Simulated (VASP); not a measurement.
# SiGe (P1) in VASP: single point with PBEsol

Aim: the single point of SiGe with PBEsol.

Program: VASP 6.6.1. These are calculated values, not measurements. Logs are shortened: lines on timing, memory, paths and dates and some standing lists are left out, and cuts for length are marked.

**1. The cell of the first run**

The typed cell holds 4 atoms: a = 6.789 Å, b = 6.789 Å, c = 6.789 Å, α = 33.59°, β = 33.59°, γ = 33.59°.

**2. Single point, PBEsol**

File INCAR:

```
SYSTEM = SiGe
ALGO = Normal
EDIFF = 1E-6
ENCUT = 410
GGA = PS
GGA_COMPAT = .False.
ISIF = 2
ISMEAR = -1
LASPH = .True.
LCHARG = .True.
LELF = .True.
LREAL = .False.
LVHAR = .True.
LWAVE = .False.
NBANDS = 26
NELM = 120
PREC = Accurate
SIGMA = 0.146
```

File KPOINTS:

```
k-points
0
Gamma
  4 4 4
  0 0 0
```

File POSCAR:

```
SiGe
1.0
    1.9620006346      1.1327615945      6.4003360102
   -1.9620006346      1.1327615945      6.4003360102
    0.0000000000     -2.2655231891      6.4003360102
Si Ge
2 2
Direct
    0.4514755139      0.4022660497      0.4539793103
    0.5110161413      0.5869697355      0.5709088473
    0.9014867328      0.9828643824      0.9293105381
    0.1130172429      0.0212981084      0.0610654846
```

Potentials or basis: VASP PAW PBE potentials, release 64 (Si, Ge_d).

Run with:

```sh
cat potpaw_PBE.64/Si/POTCAR potpaw_PBE.64/Ge_d/POTCAR > POTCAR
mpirun -np 1 vasp_std > vasp.out
```

OUTCAR:

```text
SYSTEM = SiGe
   EDIFF = 1E-6
   ENCUT = 410
   GGA = PS
   ISIF = 2
   ISMEAR = -1
   LASPH = .True.
   LREAL = .False.
   NELM = 120
   PREC = Accurate

 ion  position               nearest neighbor table
   1  0.451  0.402  0.454-   4 2.31   2 2.32   4 2.35   4 2.48
   2  0.511  0.587  0.571-   1 2.32   3 2.40   3 2.42   3 2.52
   3  0.901  0.983  0.929-   2 2.40   2 2.42   4 2.47   2 2.52
   4  0.113  0.021  0.061-   1 2.31   1 2.35   3 2.47   1 2.48

  LATTYP: Found a trigonal (rhomboedric) cell.
 ALAT       =     6.7894695200
 COS(alpha) =     0.8329845697

  Lattice vectors:

 A1 = (   1.9620006346,   1.1327615945,   6.4003360102)
 A2 = (  -1.9620006346,   1.1327615945,   6.4003360102)
 A3 = (   0.0000000000,  -2.2655231891,   6.4003360102)

Analysis of symmetry for initial positions (statically):
=====================================================================
 Subroutine PRICEL returns:
 Original cell was already a primitive cell.

 Routine SETGRP: Setting up the symmetry group for a
 trigonal (rhombohedral) supercell.

 Subroutine GETGRP returns: Found  1 space group operations
 (whereof  1 operations were pure point group operations)
 out of a pool of 12 trial point group operations.

The static configuration has the point symmetry C_1 .

Analysis of symmetry for dynamics (positions and initial velocities):
=====================================================================
 Subroutine PRICEL returns:
 Original cell was already a primitive cell.

 Routine SETGRP: Setting up the symmetry group for a
 trigonal (rhombohedral) supercell.

 Subroutine GETGRP returns: Found  1 space group operations
 (whereof  1 operations were pure point group operations)
 out of a pool of 12 trial point group operations.

The dynamic configuration has the point symmetry C_1 .

 Subroutine INISYM returns: Found  1 space group operations
 (whereof  1 operations are pure point group operations),
 and found     1 'primitive' translations

----------------------------------------------------------------------------------------

                                     Primitive cell

  volume of cell :      85.3477

  direct lattice vectors                    reciprocal lattice vectors
     1.962000635  1.132761595  6.400336010     0.254841916  0.147133049  0.052080599
    -1.962000635  1.132761595  6.400336010    -0.254841916  0.147133049  0.052080599
     0.000000000 -2.265523189  6.400336010     0.000000000 -0.294266097  0.052080599

  length of vectors
     6.789469520  6.789469520  6.789469520     0.298839296  0.298839296  0.298839296

  position of ions in fractional coordinates (direct lattice)
     0.451475514  0.402266050  0.453979310
     0.511016141  0.586969735  0.570908847
     0.901486733  0.982864382  0.929310538
     0.113017243  0.021298108  0.061065485

  ion indices of the primitive-cell ions
   primitive index   ion index
                 1           1
                 2           2
                 3           3
                 4           4

----------------------------------------------------------------------------------------

 KPOINTS: k-points

Automatic generation of k-mesh.
 Grid dimensions read from file:
 generate k-points for:    4    4    4

 Generating k-lattice:

  Cartesian coordinates                     Fractional coordinates (reciprocal lattice)
     0.063710479  0.036783262  0.013020150     0.250000000 -0.000000000  0.000000000
    -0.063710479  0.036783262  0.013020150    -0.000000000  0.250000000  0.000000000
     0.000000000 -0.073566524  0.013020150     0.000000000  0.000000000  0.250000000

  Length of vectors
     0.074709824  0.074709824  0.074709824

  Shift w.r.t. Gamma in fractional coordinates (k-lattice)
     0.000000000  0.000000000  0.000000000

 Subroutine IBZKPT returns following result:
 ===========================================

 Found     36 irreducible k-points:

 Following reciprocal coordinates:
            Coordinates               Weight
  0.000000  0.000000  0.000000      1.000000
  0.250000  0.000000  0.000000      2.000000
  0.000000  0.250000  0.000000      2.000000
 -0.000000 -0.000000  0.250000      2.000000
  0.500000  0.000000  0.000000      1.000000
  0.000000  0.500000  0.000000      1.000000
[... 16 lines left out ...]
  0.250000  0.250000  0.250000      2.000000
  0.500000  0.250000  0.250000      2.000000
 [... further k-points ...]
   k-points           NKPTS =     36   k-points in BZ     NKDIM =     36   number of bands    NBANDS=     26
   number of dos      NEDOS =    301   number of ions     NIONS =      4
   total plane-waves  NPLWV = 110592
   dimension x,y,z NGX =    48 NGY =   48 NGZ =   48
   dimension x,y,z NGXF=    96 NGYF=   96 NGZF=   96
   ions per type =               2   2
   NGX,Y,Z   is equivalent  to a cutoff of  11.75, 11.75, 11.75 a.u.
   NGXF,Y,Z  is equivalent  to a cutoff of  23.51, 23.51, 23.51 a.u.
 SYSTEM =  SiGe
   PREC   = accura    normal or accurate (medium, high low for compatibility)
   ISTART =      0    job   : 0-new  1-cont  2-samecut
   ICHARG =      2    charge: 1-file 2-atom 10-const
   ISPIN  =      1    spin polarized calculation?
   LNONCOLLINEAR =      F non collinear calculations
   LSORBIT =      F    spin-orbit coupling
   LASPH  =      T    aspherical Exc in radial PAW
   ENCUT  =  410.0 eV  30.13 Ry    5.49 a.u.  11.21 11.21 11.21*2*pi/ulx,y,z
   NELM   =    120;   NELMIN=  2; NELMDL= -5     # of ELM steps
   EDIFF  = 0.1E-05   stopping-criterion for ELM
   LREAL  =      F    real-space projection
   EDIFFG = 0.1E-04   stopping-criterion for IOM
   NSW    =      0    number of steps for IOM
   IBRION =     -1    ionic relax: 0-MD 1-quasi-New 2-CG
   NFREE  =      0    steps in history (QN), initial steepest desc. (CG)
   ISIF   =      2    stress and relaxation
   ISYM   =      2    0-nonsym 1-usesym 2-fastsym
   POTIM  = 0.5000    time-step for ionic-motion
   TEBEG  =    0.0;   TEEND  =   0.0 temperature during run
   PSTRESS=    0.0 pullay stress
   NELECT =      36.0000    total number of electrons
   NUPDOWN=      -1.0000    fix difference up-down
   EMIN   =  10.00;   EMAX   =-10.00  energy-range for DOS
   EFERMI =   0.00;   METHOD = LEGACY
   ISMEAR =    -1;   SIGMA  =   0.15  broadening in eV -4-tet -1-fermi 0-gaus
   EFERMI_NEDOS =   21; number of points for ismear=-14 and -15
   IALGO  =     38    algorithm
   IMIX   =      4    mixing-type and parameters
     AMIX     =   0.40;   BMIX     =  1.00
     AMIX_MAG =   1.60;   BMIX_MAG =  1.00
  volume/ion in A,a.u.               =      21.34       143.99
  Fermi-wavevector in a.u.,A,eV,Ry     =   1.227755  2.320121 20.509187  1.507383
  Thomas-Fermi vector in A             =   2.362707
   LORBIT       =      0    0 simple, 1 ext, 2 COOP (PROOUT), +10 PAW based schemes
   GGA     = PS    functional components
   LHFCALC =     F    Hartree Fock is set to
   AEXX    =    0.0000 exact exchange contribution
   IVDW    =     0    specifies the selected vdW correction
   LEPSILON=     F    determine dielectric tensor
   LRPA    =     F    only Hartree local field effects (RPA)
 non-spin polarized calculation
  energy-cutoff  :      410.00
  volume of cell :       85.35
 maximum number of plane-waves:      1624
 NGX is ok and might be reduce to    48
   NGX = 23   NGY = 23   NGZ = 23

 number of electron      35.9999994 magnetization

 Free energy of the ion-electron system (eV)
  ---------------------------------------------------
  ext. energy  EPLUGINS =         0.00000000
  ---------------------------------------------------
  free energy    TOTEN  =       -20.90664468 eV

  energy without entropy =      -20.87379899  energy(sigma->0) =      -20.89022183

 E-fermi :   5.4689     XC(G=0):  -9.8674

 val. band max:        5.3285185165   @ k =   0.5000   0.0000   0.5000
 cond. band min:       5.5431053820   @ k =   0.5000   0.5000   0.0000
 fundamental gap:      0.2145868655
 Fermi energy:         5.4688836471

 k-point     1 :       0.0000    0.0000    0.0000
  band No.  band energies     occupation
      1     -19.2502      2.00000
      2     -19.2019      2.00000
      3     -19.1970      2.00000
      4     -19.1762      2.00000
      5     -19.1711      2.00000
      6     -18.9278      2.00000
[... 18 lines left out ...]
     25       9.0054      0.00000
     26      12.1093      0.00000

 k-point     2 :       0.2500    0.0000    0.0000
  band No.  band energies     occupation
      1     -19.2476      2.00000
      2     -19.2018      2.00000
      3     -19.1981      2.00000
      4     -19.1767      2.00000
      5     -19.1682      2.00000
      6     -18.9295      2.00000
[... 18 lines left out ...]
     25      10.9306      0.00000
     26      12.0078      0.00000

 k-point     3 :       0.0000    0.2500    0.0000
  band No.  band energies     occupation
      1     -19.2481      2.00000
      2     -19.2022      2.00000
      3     -19.1973      2.00000
      4     -19.1738      2.00000
      5     -19.1706      2.00000
      6     -18.9267      2.00000
[... 18 lines left out ...]
     25      10.9012      0.00000
     26      11.9670      0.00000

 k-point     4 :      -0.0000   -0.0000    0.2500
  band No.  band energies     occupation
      1     -19.2474      2.00000
      2     -19.2041      2.00000
      3     -19.1961      2.00000
      4     -19.1747      2.00000
      5     -19.1695      2.00000
      6     -18.9282      2.00000
[... 18 lines left out ...]
     25      10.9124      0.00000
     26      11.9385      0.00000
[... 496 lines left out ...]
      1     -19.2453      2.00000
      2     -19.2032      2.00000
      3     -19.1979      2.00000
      4     -19.1771      2.00000
      5     -19.1648      2.00000
      6     -18.9313      2.00000
[... 18 lines left out ...]
     25      14.7193      0.00000
     26      14.9160      0.00000

 k-point    23 :       0.2500    0.2500    0.2500
  band No.  band energies     occupation
      1     -19.2500      2.00000
      2     -19.2019      2.00000
      3     -19.1971      2.00000
      4     -19.1763      2.00000
      5     -19.1712      2.00000
      6     -18.9278      2.00000
[... 18 lines left out ...]
     25       9.3481      0.00000
     26      12.6188      0.00000

 k-point    24 :       0.5000    0.2500    0.2500
  band No.  band energies     occupation
      1     -19.2475      2.00000
      2     -19.2018      2.00000
      3     -19.1981      2.00000
      4     -19.1768      2.00000
      5     -19.1682      2.00000
      6     -18.9295      2.00000
[... 18 lines left out ...]
     25      10.9202      0.00000
     26      11.2504      0.00000

 [... further k-points ...]
[... 5 lines left out ...]
  --------------------------------------------------------------------------------------
  -------------------------------------------------------------------------------------
  Total       -0.2393708      0.4107874     -0.5089423     -0.7768889      0.1057902      0.4499715
  in kB       -4.4935545      7.7114498     -9.5540492    -14.5840393      1.9859313      8.4470282
  external PRESSURE =      -2.1120513 kB  Pullay stress =       0.0000000 kB

 VOLUME and BASIS-vectors are now :
 -----------------------------------------------------------------------------
  energy-cutoff  :      410.00
  volume of cell :       85.35
      direct lattice vectors                 reciprocal lattice vectors
     1.962000635  1.132761595  6.400336010     0.254841916  0.147133049  0.052080599
    -1.962000635  1.132761595  6.400336010    -0.254841916  0.147133049  0.052080599
     0.000000000 -2.265523189  6.400336010     0.000000000 -0.294266097  0.052080599

 POSITION                                       TOTAL-FORCE (eV/Angst)
 -----------------------------------------------------------------------------------
      0.09655     -0.06141      8.36985         0.755767      0.930144      0.430485
     -0.14902     -0.04965     10.68149         0.013328      0.616316      0.828280
     -0.15966      0.02915     18.00838         0.200820     -0.628514     -0.708213
      0.17995      0.01380      1.25050        -0.969915     -0.917946     -0.550552
 -----------------------------------------------------------------------------------
    total drift:                                0.000189      0.000368     -0.001218

  FREE ENERGIE OF THE ION-ELECTRON SYSTEM (eV)
  ---------------------------------------------------
  free  energy   TOTEN  =       -20.9066446774 eV

  energy  without entropy=      -20.8737989854  energy(sigma->0) =      -20.89022183
```

Wall time 3 min (1 thread of Intel Xeon 8481C, shared host); peak memory 0.32 GiB.

Results:

| Item | Value |
| --- | --- |
| Free energy | -20.9066 eV |
| Pressure | -0.2 GPa |
| Largest force | 1.444 eV/Å |
| Band gap on the k mesh | zero (bands 18 and 19 overlap by 0.26 eV) |

Forces in eV/Å, atoms in the order of the input:
```
Si   0.756  0.930  0.430
Si   0.013  0.616  0.828
Ge   0.201 -0.629 -0.708
Ge  -0.970 -0.918 -0.551
```

Stress tensor (GPa, compression positive):
```
-0.45 -1.46  0.84
-1.46  0.77  0.20
 0.84  0.20 -0.96
```

Levels at points of the mesh, in eV from the Fermi level:
```tsv
k point	band 14	band 15	band 16	band 17	band 18	band 19	band 20	band 21	band 22	band 23
(0.00, 0.00, 0.00)	-1.82	-1.32	-0.32	-0.21	0.12	0.69	1.40	2.00	2.35	2.53
(0.50, 0.00, 0.00)	-6.68	-4.16	-3.63	-2.95	-2.09	0.74	1.55	3.81	4.57	4.68
(0.00, 0.50, 0.00)	-6.65	-3.98	-3.76	-2.69	-2.08	0.98	1.61	3.73	4.36	5.08
(0.00, 0.00, 0.50)	-6.41	-4.03	-3.76	-2.63	-2.23	1.06	1.36	3.94	4.11	5.08
(0.50, 0.50, 0.00)	-7.18	-3.18	-3.10	-1.60	-1.42	0.07	0.61	0.95	3.08	3.53
(0.50, 0.00, 0.50)	-7.36	-3.19	-3.12	-1.51	-1.30	-0.14	0.50	1.10	3.24	3.52
(0.00, 0.50, 0.50)	-7.22	-3.32	-3.15	-1.50	-1.40	0.18	0.47	0.81	3.07	3.47
(0.50, 0.50, 0.50)	-4.17	-1.68	-0.92	-0.88	-0.39	0.77	1.46	2.64	3.33	3.50
```

Caveat: the k points lie up to 0.47 Å⁻¹ apart; the atoms stand as in a frame of molecular dynamics; semilocal functionals underestimate gaps, and a narrow one can read as zero; the PAW data sets were made with another functional, which shifts forces and pressure a little.

The gap in the log of VASP goes by the Fermi energy; the results here count the filled bands.